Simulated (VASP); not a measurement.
# BeB2 (P-3m1) in VASP: single point with PBEsol

Aim: the single point of BeB2 with PBEsol.

Everything below comes from runs of VASP 6.6.1. Logs are shortened: lines on timing, memory, paths and dates and some standing lists are left out, and cuts for length are marked.

**1. The cell of the first run**

It takes space group P-3m1 (No. 164, trigonal). Conventional cell: a = 2.301 Å, b = 2.301 Å, c = 4.431 Å, α = 90.00°, β = 90.00°, γ = 120.00°. Within 2.7 Å of Be (site symmetry -3m) lie 6 B at 2.07 Å and 6 Be at 2.30 Å. B (site symmetry 3m) has 9 B at 1.83 to 2.30 Å and 3 Be at 2.07 Å within 2.4 Å.

**2. Single point, PBEsol**

INCAR reads:

```
PREC = Accurate ; ENCUT = 520
EDIFF = 1E-6 ; ISMEAR = -1
SIGMA = 0.1 ; LREAL = False
LASPH = True ; NELM = 80
ALGO = Normal ; ISIF = 2
LWAVE = False ; LCHARG = False
GGA = PS ; NBANDS = 11
```

KPOINTS reads:

```
Automatic mesh
0
Gamma
  22 22 10
```

POSCAR reads:

```
BeB2
1.0
    2.3008099978      0.0000000000      0.0000000000
   -1.1504049989      1.9925599074      0.0000000000
    0.0000000000      0.0000000000      4.4311862627
Be B
1 2
Direct
    0.0000000000      0.0000000000      0.0000000000
    0.3333333333      0.6666666667      0.3580083731
    0.6666666667      0.3333333333      0.6419916269
```

Potentials or basis: VASP PAW PBE potentials, release 64 (Be, B).

Run with:

```sh
> cat potpaw_PBE.64/Be/POTCAR potpaw_PBE.64/B/POTCAR > POTCAR
> mpirun -np 1 vasp_std > vasp.out
```

OUTCAR:

```text
PREC = Accurate
   ENCUT = 520
   EDIFF = 1E-6
   ISMEAR = -1
   LREAL = False
   LASPH = True
   NELM = 80
   ISIF = 2
   GGA = PS

 ion  position               nearest neighbor table
   1  0.000  0.000  0.000-   2 2.07   3 2.07   3 2.07   2 2.07   3 2.07   2 2.07
   2  0.333  0.667  0.358-   3 1.83   3 1.83   3 1.83   1 2.07   1 2.07   1 2.07
   3  0.667  0.333  0.642-   2 1.83   2 1.83   2 1.83   1 2.07   1 2.07   1 2.07

  LATTYP: Found a hexagonal cell.
 ALAT       =     2.3008099978
 C/A-ratio  =     1.9259244644

  Lattice vectors:

 A1 = (   2.3008099978,   0.0000000000,   0.0000000000)
 A2 = (  -1.1504049989,   1.9925599074,   0.0000000000)
 A3 = (   0.0000000000,   0.0000000000,   4.4311862627)

Analysis of symmetry for initial positions (statically):
=====================================================================
 Subroutine PRICEL returns:
 Original cell was already a primitive cell.

 Routine SETGRP: Setting up the symmetry group for a
 hexagonal supercell.

 Subroutine GETGRP returns: Found 12 space group operations
 (whereof 12 operations were pure point group operations)
 out of a pool of 24 trial point group operations.

The static configuration has the point symmetry D_3d.

Analysis of symmetry for dynamics (positions and initial velocities):
=====================================================================
 Subroutine PRICEL returns:
 Original cell was already a primitive cell.

 Routine SETGRP: Setting up the symmetry group for a
 hexagonal supercell.

 Subroutine GETGRP returns: Found 12 space group operations
 (whereof 12 operations were pure point group operations)
 out of a pool of 24 trial point group operations.

The dynamic configuration has the point symmetry D_3d.

 Subroutine INISYM returns: Found 12 space group operations
 (whereof 12 operations are pure point group operations),
 and found     1 'primitive' translations

----------------------------------------------------------------------------------------

                                     Primitive cell

  volume of cell :      20.3148

  direct lattice vectors                    reciprocal lattice vectors
     2.300809998  0.000000000  0.000000000     0.434629544  0.250933484  0.000000000
    -1.150404999  1.992559907  0.000000000     0.000000000  0.501866968  0.000000000
     0.000000000  0.000000000  4.431186263     0.000000000  0.000000000  0.225673204

  length of vectors
     2.300809998  2.300809998  4.431186263     0.501866968  0.501866968  0.225673204

  position of ions in fractional coordinates (direct lattice)
     0.000000000  0.000000000  0.000000000
     0.333333333  0.666666667  0.358008373
     0.666666667  0.333333333  0.641991627

  ion indices of the primitive-cell ions
   primitive index   ion index
                 1           1
                 2           2
                 3           3

----------------------------------------------------------------------------------------

 KPOINTS: Automatic mesh

Automatic generation of k-mesh.
 Grid dimensions read from file:
 generate k-points for:   22   22   10

 Generating k-lattice:

  Cartesian coordinates                     Fractional coordinates (reciprocal lattice)
     0.019755888  0.011406067  0.000000000     0.045454545  0.000000000  0.000000000
     0.000000000  0.022812135  0.000000000     0.000000000  0.045454545  0.000000000
     0.000000000  0.000000000  0.022567320     0.000000000  0.000000000  0.100000000

  Length of vectors
     0.022812135  0.022812135  0.022567320

  Shift w.r.t. Gamma in fractional coordinates (k-lattice)
     0.000000000  0.000000000  0.000000000

 Subroutine IBZKPT returns following result:
 ===========================================

 Found    472 irreducible k-points:

 Following reciprocal coordinates:
            Coordinates               Weight
  0.000000  0.000000  0.000000      1.000000
  0.045455  0.000000  0.000000      6.000000
  0.090909  0.000000  0.000000      6.000000
  0.136364  0.000000  0.000000      6.000000
  0.181818  0.000000  0.000000      6.000000
  0.227273 -0.000000  0.000000      6.000000
[... 16 lines left out ...]
  0.090909  0.090909  0.000000      6.000000
  0.136364  0.090909  0.000000     12.000000
 [... further k-points ...]
   k-points           NKPTS =    472   k-points in BZ     NKDIM =    472   number of bands    NBANDS=     11
   number of dos      NEDOS =    301   number of ions     NIONS =      3
   total plane-waves  NPLWV =  11664
   dimension x,y,z NGX =    18 NGY =   18 NGZ =   36
   dimension x,y,z NGXF=    36 NGYF=   36 NGZF=   72
   ions per type =               1   2
   NGX,Y,Z   is equivalent  to a cutoff of  13.01, 13.01, 13.51 a.u.
   NGXF,Y,Z  is equivalent  to a cutoff of  26.01, 26.01, 27.01 a.u.
 SYSTEM =  unknown system
   PREC   = accura    normal or accurate (medium, high low for compatibility)
   ISTART =      0    job   : 0-new  1-cont  2-samecut
   ICHARG =      2    charge: 1-file 2-atom 10-const
   ISPIN  =      1    spin polarized calculation?
   LNONCOLLINEAR =      F non collinear calculations
   LSORBIT =      F    spin-orbit coupling
   LASPH  =      T    aspherical Exc in radial PAW
   ENCUT  =  520.0 eV  38.22 Ry    6.18 a.u.   4.28  4.28  8.24*2*pi/ulx,y,z
   NELM   =     80;   NELMIN=  2; NELMDL= -5     # of ELM steps
   EDIFF  = 0.1E-05   stopping-criterion for ELM
   LREAL  =      F    real-space projection
[... 7 lines left out ...]
   TEBEG  =    0.0;   TEEND  =   0.0 temperature during run
   PSTRESS=    0.0 pullay stress
   NELECT =       8.0000    total number of electrons
   NUPDOWN=      -1.0000    fix difference up-down
   EMIN   =  10.00;   EMAX   =-10.00  energy-range for DOS
   EFERMI =   0.00;   METHOD = LEGACY
   ISMEAR =    -1;   SIGMA  =   0.10  broadening in eV -4-tet -1-fermi 0-gaus
   EFERMI_NEDOS =   21; number of points for ismear=-14 and -15
   IALGO  =     38    algorithm
   IMIX   =      4    mixing-type and parameters
     AMIX     =   0.40;   BMIX     =  1.00
     AMIX_MAG =   1.60;   BMIX_MAG =  1.00
  volume/ion in A,a.u.               =       6.77        45.70
  Fermi-wavevector in a.u.,A,eV,Ry     =   1.199962  2.267599 19.591144  1.439908
  Thomas-Fermi vector in A             =   2.335811
   LORBIT       =      0    0 simple, 1 ext, 2 COOP (PROOUT), +10 PAW based schemes
   GGA     = PS    functional components
   LHFCALC =     F    Hartree Fock is set to
   AEXX    =    0.0000 exact exchange contribution
   IVDW    =     0    specifies the selected vdW correction
   LEPSILON=     F    determine dielectric tensor
   LRPA    =     F    only Hartree local field effects (RPA)
 non-spin polarized calculation
  energy-cutoff  :      520.00
  volume of cell :       20.31
 maximum number of plane-waves:       568
 NGX is ok and might be reduce to    18
   NGX =  9   NGY =  9   NGZ = 17

 number of electron       8.0000000 magnetization

 Free energy of the ion-electron system (eV)
  ---------------------------------------------------
  ext. energy  EPLUGINS =         0.00000000
  ---------------------------------------------------
  free energy    TOTEN  =       -15.97752076 eV

  energy without entropy =      -15.96013181  energy(sigma->0) =      -15.96882629

 E-fermi :   8.0816     XC(G=0): -11.9408

 val. band max:        8.0748848693   @ k =   0.3182   0.3182   0.0000
 cond. band min:       8.0830744362   @ k =  -0.1364   0.5000   0.3000
 fundamental gap:      0.0081895669
 Fermi energy:         8.0816302130

 k-point     1 :       0.0000    0.0000    0.0000
  band No.  band energies     occupation
      1      -8.0713      2.00000
      2      -1.5874      2.00000
      3      -0.3115      2.00000
      4      16.2024      0.00000
      5      16.2024      0.00000
      6      17.3248      0.00000
      7      19.3795      0.00000
      8      19.3795      0.00000
      9      20.0237      0.00000
     10      25.5314      0.00000
     11      25.5314      0.00000

 k-point     2 :       0.0455    0.0000    0.0000
  band No.  band energies     occupation
      1      -8.0094      2.00000
      2      -1.5237      2.00000
      3      -0.2548      2.00000
      4      15.7588      0.00000
      5      15.9555      0.00000
      6      17.3116      0.00000
      7      19.3853      0.00000
      8      19.4945      0.00000
      9      20.1342      0.00000
     10      25.2338      0.00000
     11      25.3538      0.00000

 k-point     3 :       0.0909    0.0000    0.0000
  band No.  band energies     occupation
      1      -7.8239      2.00000
      2      -1.3331      2.00000
      3      -0.0851      2.00000
      4      14.6140      0.00000
      5      15.3559      0.00000
      6      17.3321      0.00000
      7      19.2441      0.00000
      8      19.6978      0.00000
      9      20.4079      0.00000
     10      24.1118      0.00000
     11      24.8802      0.00000

 k-point     4 :       0.1364    0.0000    0.0000
  band No.  band energies     occupation
      1      -7.5146      2.00000
      2      -1.0171      2.00000
      3       0.1959      2.00000
      4      13.0815      0.00000
      5      14.6121      0.00000
      6      17.3985      0.00000
      7      18.7987      0.00000
      8      19.7949      0.00000
      9      20.7173      0.00000
     10      22.4840      0.00000
     11      24.2335      0.00000
[... 239 lines left out ...]
 k-point    22 :       0.4545    0.0455    0.0000
  band No.  band energies     occupation
      1      -1.2750      2.00000
      2       0.0113      2.00000
      3       4.0391      2.00000
      4       6.1691      2.00000
      5       7.5982      1.98422
      6      10.5286      0.00000
      7      11.8021      0.00000
      8      17.8714      0.00000
      9      20.2474      0.00000
     10      20.5003      0.00000
     11      21.0964      0.00000

 k-point    23 :       0.0909    0.0909    0.0000
  band No.  band energies     occupation
      1      -7.3291      2.00000
      2      -0.8282      2.00000
      3       0.3638      2.00000
      4      12.8537      0.00000
      5      13.4301      0.00000
      6      17.6499      0.00000
      7      18.9573      0.00000
      8      19.2000      0.00000
      9      20.8870      0.00000
     10      21.8752      0.00000
     11      23.4385      0.00000

 k-point    24 :       0.1364    0.0909    0.0000
  band No.  band energies     occupation
      1      -6.8961      2.00000
      2      -0.3913      2.00000
      3       0.7519      2.00000
      4      11.3955      0.00000
      5      12.4723      0.00000
      6      17.8213      0.00000
      7      18.1135      0.00000
      8      18.8075      0.00000
      9      20.4069      0.00000
     10      21.2065      0.00000
     11      22.6942      0.00000

 [... further k-points ...]

------------------------ aborting loop because EDIFF is reached ----------------------------------------

  FORCE on cell =-STRESS in cart. coord.  units (eV):
  Direction    XX          YY          ZZ          XY          YZ          ZX
  --------------------------------------------------------------------------------------
  -------------------------------------------------------------------------------------
  Total        0.4758796      0.4758796      0.7297692      0.0000000     -0.0000000      0.0000000
  in kB       37.5314690     37.5314690     57.5551228      0.0000000     -0.0000000      0.0000000
  external PRESSURE =      44.2060202 kB  Pullay stress =       0.0000000 kB

 VOLUME and BASIS-vectors are now :
 -----------------------------------------------------------------------------
  energy-cutoff  :      520.00
  volume of cell :       20.31
      direct lattice vectors                 reciprocal lattice vectors
     2.300809998  0.000000000  0.000000000     0.434629544  0.250933484  0.000000000
    -1.150404999  1.992559907  0.000000000     0.000000000  0.501866968  0.000000000
     0.000000000  0.000000000  4.431186263     0.000000000  0.000000000  0.225673204

 POSITION                                       TOTAL-FORCE (eV/Angst)
 -----------------------------------------------------------------------------------
      0.00000      0.00000      0.00000        -0.000000      0.000000      0.000000
     -0.00000      1.32837      1.58640         0.000000      0.000000     -0.106344
      1.15040      0.66419      2.84478        -0.000000      0.000000      0.106344
 -----------------------------------------------------------------------------------
    total drift:                                0.000000     -0.000000      0.000000

  FREE ENERGIE OF THE ION-ELECTRON SYSTEM (eV)
  ---------------------------------------------------
  free  energy   TOTEN  =       -15.9775207602 eV

  energy  without entropy=      -15.9601318115  energy(sigma->0) =      -15.96882629
```

Wall time 56 s (1 thread of Oxide Virtual Turin-like, shared host); peak memory 0.17 GiB.

Results:

| Quantity | Value |
| --- | --- |
| Free energy | -15.9775 eV |
| Pressure | 4.4 GPa |
| Largest force | 0.106 eV/Å |
| Band gap on the k mesh | zero (bands 4 and 5 overlap by 10.56 eV) |

Forces on the atoms (eV/Å):
```
Be   0.000  0.000  0.000
B    0.000  0.000 -0.106
B    0.000  0.000  0.106
```

Levels at points of the mesh, in eV from the Fermi level:
```tsv
k point	band 1	band 2	band 3	band 4	band 5	band 6	band 7	band 8
(0.00, 0.00, 0.00)	-16.15	-9.67	-8.39	8.12	8.12	9.24	11.30	11.30
(0.50, 0.00, 0.00)	-8.83	-8.71	-4.04	-1.52	-0.97	2.85	3.60	10.17
(0.00, 0.00, 0.50)	-15.78	-12.17	-4.33	2.92	8.15	8.15	11.56	11.56
(0.50, 0.00, 0.50)	-8.79	-8.08	-5.79	-3.17	3.24	4.03	5.01	7.83
```

Caveat: the cell stands under pressure; the PAW data sets were made with another functional, which shifts forces and pressure a little.
